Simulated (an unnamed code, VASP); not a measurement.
# Hf8H (H/Hf(0001)) in two plane-wave programs

Wanted: the spread between two codes on one cell, functional and k mesh. Of the first pair: The structure shown is the start of the unnamed-code relaxation below; VASP solves that cell, so the two are compared at the walk's first step.

Program: the unnamed code. Level of theory: plane waves, with VASP 6.6.1 beside it; PBE. Results are calculated unless marked as measured.

## Step 1: The starting structure

The cell holds 18 atoms: 16 Hf and 2 H. Cell: a = 6.400 Å, b = 6.400 Å, c = 26.594 Å, α = 90.0°, β = 90.0°, γ = 60.0°. Vacuum lies along c.

## Step 2: unnamed code: relaxation, PBE

The unnamed code runs on its default PAW (the set named soft_2) files.

The two programs are compared at the cell with which this relaxation starts, whose forces are those of its first step.

File input.yaml:

```yaml
crystal:
  lattice:
    - [6.4, 0.0, 0.0]
    - [3.2, 5.5425625842, 0.0]
    - [0.0, 0.0, 26.593625136]
  atoms:
    - { symbol: Hf, position: [0.3333333333, 0.3333333333, 0.3384269709] }
    - { symbol: Hf, position: [0.0, 0.0, 0.4336076763] }
    - { symbol: Hf, position: [0.3333333333, 0.3333333333, 0.5328648498] }
    - { symbol: Hf, position: [0.0, 0.0, 0.6223377317] }
    - { symbol: Hf, position: [0.3333333333, 0.8333333333, 0.3384269709] }
    - { symbol: Hf, position: [0.0, 0.5, 0.4336076763] }
    - { symbol: Hf, position: [0.3333333333, 0.8333333333, 0.5328648498] }
    - { symbol: Hf, position: [0.0, 0.5, 0.6223377317] }
    - { symbol: Hf, position: [0.8333333333, 0.3333333333, 0.3384269709] }
    - { symbol: Hf, position: [0.5, 0.0, 0.4336076763] }
    - { symbol: Hf, position: [0.8333333333, 0.3333333333, 0.5328648498] }
    - { symbol: Hf, position: [0.5, 0.0, 0.6223377317] }
    - { symbol: Hf, position: [0.8333333333, 0.8333333333, 0.3384269709] }
    - { symbol: Hf, position: [0.5, 0.5, 0.4336076763] }
    - { symbol: Hf, position: [0.8333333333, 0.8333333333, 0.5328648498] }
    - { symbol: Hf, position: [0.5, 0.5, 0.6223377317] }
    - { symbol: H, position: [0.1666666667, 0.1666666667, 0.6615730291] }
    - { symbol: H, position: [0.6666666667, 0.1666666667, 0.6615730291] }
kpoints:
  mp_grid: { grid: [6, 6, 1] }
hamiltonian:
  xc: pbe
scf:
  occupations: { method: fermi_dirac, width: 0.1 }
  convergence: { dr2_threshold: 1.0e-08 }
efield:
  axis: 3
  dipole_correction: true
  ramp_position: 0.97
  ramp_width: 0.06
relax:
  f_tol: 0.02
  max_steps: 60
  constraints: [{ sites: [0, 1, 4, 5, 8, 9, 12, 13] }]
output:
  dos: { projected: true, e_range: [-8, 4] }
  write_potential: true
  write_density: true
  volumetric_format: npy
  elf: true
```

Run with:

```console
> dft run input.yaml --threads 4 --pin off --max-ram 16384MiB --backend cpu --events-out ev --progress --plain --runs-dir out
```

Numbers of over 12 decimals in the logs are rounded to 6 here.

The program printed:

```text
Engine: dft, aarch64-unknown-linux-gnu
Pseudopotentials: kind: paw
Pseudopotential: Hf, paw, valence charge 26, recommended cutoff 420 eV (normal), Hf.paw
Pseudopotential: H, paw, valence charge 1, recommended cutoff 420 eV (normal), H.paw
Functional definition: PBE
  parameter kappa = 0.804
  parameter beta = 0.066725
  exchange = pbe_x(kappa = kappa, mu = beta*pi^2/3)
  correlation = pbe_c(beta = beta)
Crystal: 18 atoms, lattice volume = 943.340 Å³
Basis set: ecut = 420 eV, 18497 PW (Γ), exchange–correlation on 90×90×360 points (8 copies of the dense FFT grid, shifted against one another)
Bands: 251, of which v1, the nominal top of the filled ones, is band 209 counted from 1 (208 counted from 0)
Symmetry: 4 space group operations
Space group: Pm (ITA 6), of the structure as read, at distance tolerance 9.8e-5 Å
k-points: 13 of 36 (time reversal used)
Non-local potential: Hf, projectors of the file, l = 0: 3, l = 1: 2, l = 2: 2, l = 3: 3
Non-local potential: H, projectors of the file, l = 0: 2, l = 1: 1
PAW form: soft (Blöchl's): semilocal exchange-correlation on the pseudo side does not see the compensation charge
PAW one-centre angular grid: Hf, 590 points (default); XC on 64 Gauss nodes
PAW one-centre angular grid: H, 110 points (default); XC on 64 Gauss nodes
Initial density: superposition of atomic densities (neutral atoms: chi_scale 0, normalization atom), corrected by the library's trained network
Initial wavefunctions: pseudopotential atomic-orbital guess
Functional: x = pbe(κ = 0.804, μ = 0.219515), c = pbe(β = 0.066725)
SCF iter   1: F=—  HF=-251568.326180 eV  |F-HF|=—  |Δ(HF+E_count)|=         —  Δρ=6.08e-3  dr2=6.44e0  ethr=1.77e-3  p=0.017 e·Å  D=3.33e-3 V/Å  ΔV_dip=-0.09 eV  dr2_dipole=5.12e-1  V_vac-E_F(+/−)=4.35/4.44 eV  ⟨swp⟩=5.9  Hψ=10547  notcnv=0  defer=28
efield: sawtooth ramp at fractional position 0.9700 (set: `efield.ramp_position`, or a place that a band, a saddle search or an elastic batch's reference lends), width 0.0600; the density the first Hamiltonian is built on has a dipole p = 0.017 e·Å; the dipole correction subtracts the counter field D = 3.33e-3 V/Å, which shifts the + side's vacuum level by -0.09 eV against the − side's; the planar-averaged density in the ramp window peaks in size at 3.1e-5 e/Å³
preconditioner: auto → LDOS  [metal: Δε(μ)=0.003 eV  Ē_g=16.901 eV  σ=0.100 eV  W_gap=0.01  n_scr=230 (ndim 8)  ℏωp=23.8 eV  f_vac=0.569  D(μ)=21.62/eV (n_scr^D=136)  β→1.0]
SCF iter   2: F=—  HF=-251568.181019 eV  |F-HF|=—  |Δ(HF+E_count)|=   1.45e-1  Δρ=2.42e-3  dr2=4.85e-1  ethr=1.54e-3  p=0.048 e·Å  D=9.12e-3 V/Å  ΔV_dip=-0.24 eV  dr2_dipole=4.20e-2  V_vac-E_F(+/−)=4.11/4.36 eV  ⟨swp⟩=2.1  Hψ=4075  notcnv=0  defer=85
SCF iter   3: F=—  HF=-251568.160076 eV  |F-HF|=—  |Δ(HF+E_count)|=   2.09e-2  Δρ=1.05e-3  dr2=5.37e-2  ethr=1.16e-4  p=0.040 e·Å  D=7.67e-3 V/Å  ΔV_dip=-0.20 eV  dr2_dipole=5.86e-4  V_vac-E_F(+/−)=4.17/4.38 eV  ⟨swp⟩=2.0  Hψ=6002  notcnv=0  defer=85
SCF iter   4: F=—  HF=-251568.156300 eV  |F-HF|=—  |Δ(HF+E_count)|=   3.78e-3  Δρ=2.44e-4  dr2=2.00e-3  ethr=1.29e-5  p=0.043 e·Å  D=8.21e-3 V/Å  ΔV_dip=-0.22 eV  dr2_dipole=4.53e-4  V_vac-E_F(+/−)=4.15/4.37 eV  ⟨swp⟩=2.0  Hψ=5618  notcnv=0  defer=85
SCF iter   5: F=—  HF=-251568.156347 eV  |F-HF|=—  |Δ(HF+E_count)|=   4.69e-5  Δρ=9.38e-5  dr2=1.07e-4  ethr=4.78e-7  p=0.043 e·Å  D=8.34e-3 V/Å  ΔV_dip=-0.22 eV  dr2_dipole=3.09e-7  V_vac-E_F(+/−)=4.15/4.37 eV  ⟨swp⟩=2.0  Hψ=5174  notcnv=0  defer=85
SCF iter   6: F=—  HF=-251568.156326 eV  |F-HF|=—  |Δ(HF+E_count)|=   2.03e-5  Δρ=4.44e-5  dr2=4.43e-5  ethr=2.57e-8  p=0.044 e·Å  D=8.42e-3 V/Å  ΔV_dip=-0.22 eV  dr2_dipole=1.71e-6  V_vac-E_F(+/−)=4.15/4.37 eV  ⟨swp⟩=2.2  Hψ=6310  notcnv=0  defer=85
SCF iter   7: F=—  HF=-251568.156442 eV  |F-HF|=—  |Δ(HF+E_count)|=   1.16e-4  Δρ=1.62e-5  dr2=5.18e-6  ethr=1.06e-8  p=0.044 e·Å  D=8.48e-3 V/Å  ΔV_dip=-0.23 eV  dr2_dipole=2.05e-7  V_vac-E_F(+/−)=4.15/4.37 eV  ⟨swp⟩=2.1  Hψ=5885  notcnv=0  defer=85
SCF iter   8: F=—  HF=-251568.155996 eV  |F-HF|=—  |Δ(HF+E_count)|=   4.47e-4  Δρ=5.90e-6  dr2=5.63e-7  ethr=1.24e-9  p=0.044 e·Å  D=8.51e-3 V/Å  ΔV_dip=-0.23 eV  dr2_dipole=6.54e-9  V_vac-E_F(+/−)=4.15/4.37 eV  ⟨swp⟩=2.0  Hψ=5377  notcnv=0  defer=85
SCF iter   9: F=—  HF=-251568.155996 eV  |F-HF|=—  |Δ(HF+E_count)|=   4.32e-7  Δρ=2.33e-6  dr2=1.05e-7  ethr=1.35e-10  p=0.044 e·Å  D=8.53e-3 V/Å  ΔV_dip=-0.23 eV  dr2_dipole=3.08e-10  V_vac-E_F(+/−)=4.15/4.37 eV  ⟨swp⟩=2.3  Hψ=5913  notcnv=0  defer=85
SCF iter  10: F=—  HF=-251568.155996 eV  |F-HF|=—  |Δ(HF+E_count)|=   1.06e-7  Δρ=1.10e-6  dr2=2.18e-8  ethr=2.51e-11  p=0.045 e·Å  D=8.54e-3 V/Å  ΔV_dip=-0.23 eV  dr2_dipole=1.51e-9  V_vac-E_F(+/−)=4.15/4.37 eV  ⟨swp⟩=2.1  Hψ=5956  notcnv=0  defer=85
[...]
k-point 2: bands = [... 205 lower, 4.8527, 4.9160, 4.9928, 5.0294, 5.0438, 5.2613, 5.2660, 5.4038, ... 38 higher]
  k-point 12: bands = [... 205 lower, 4.5245, 4.6232, 4.6594, 4.8058, 4.8085, 4.9881, 5.0495, 5.1477, ... 38 higher]
--- Relaxed structure (3 steps of the walk, 2 accepted, 0 SCFs on fresh bases) ---
  F+E_penalty+E_count = -251568.17118591 eV   max|allowed force component| = 1.648e-2 eV/Å
  atoms:
    - { symbol: Hf, position: [0.333333, 0.3333333333, 0.3384269709] }
    - { symbol: Hf, position: [-4.895775143276421e-17, 0.0, 0.4336076763] }
    - { symbol: Hf, position: [0.333789, 0.332422, 0.533384] }
    - { symbol: Hf, position: [0.000267474, -0.000534948, 0.623826] }
    - { symbol: Hf, position: [0.333333, 0.833333, 0.3384269709] }
    - { symbol: Hf, position: [-2.7755575615628914e-17, 0.5, 0.4336076763] }
    - { symbol: Hf, position: [0.332819, 0.834363, 0.532414] }
    - { symbol: Hf, position: [-0.000124344, 0.500249, 0.622835] }
    - { symbol: Hf, position: [0.833333, 0.3333333333, 0.3384269709] }
    - { symbol: Hf, position: [0.500000, 0.0, 0.4336076763] }
    - { symbol: Hf, position: [0.833789, 0.332422, 0.533384] }
    - { symbol: Hf, position: [0.500267, -0.000534948, 0.623826] }
    - { symbol: Hf, position: [0.833333, 0.833333, 0.3384269709] }
    - { symbol: Hf, position: [0.5, 0.5, 0.4336076763] }
    - { symbol: Hf, position: [0.832819, 0.834363, 0.532414] }
    - { symbol: Hf, position: [0.499876, 0.500249, 0.622835] }
    - { symbol: H, position: [0.165333, 0.169335, 0.663582] }
    - { symbol: H, position: [0.665333, 0.169335, 0.663582] }
```

The job ended after 8.4 min (4 threads of Arm Neoverse V1, shared host; peak memory 6 GiB).

(Part 1 of 3 ends here.)

[Lines on the potential files, build, host, timing and source positions are cut from VASP's logs without a mark.]

[Logs are printed without paths, hosts, clocks, repeated set-up lines and the standing remarks that a program may print on its own settings, such as how far it seeks lower states.]

[Hosts, paths, dates, database ids (printed as entryN), source tags and the programs' standing remarks are cut or masked in the printed files.]

[VASP runs that did not converge can be left out without a line of their own.]
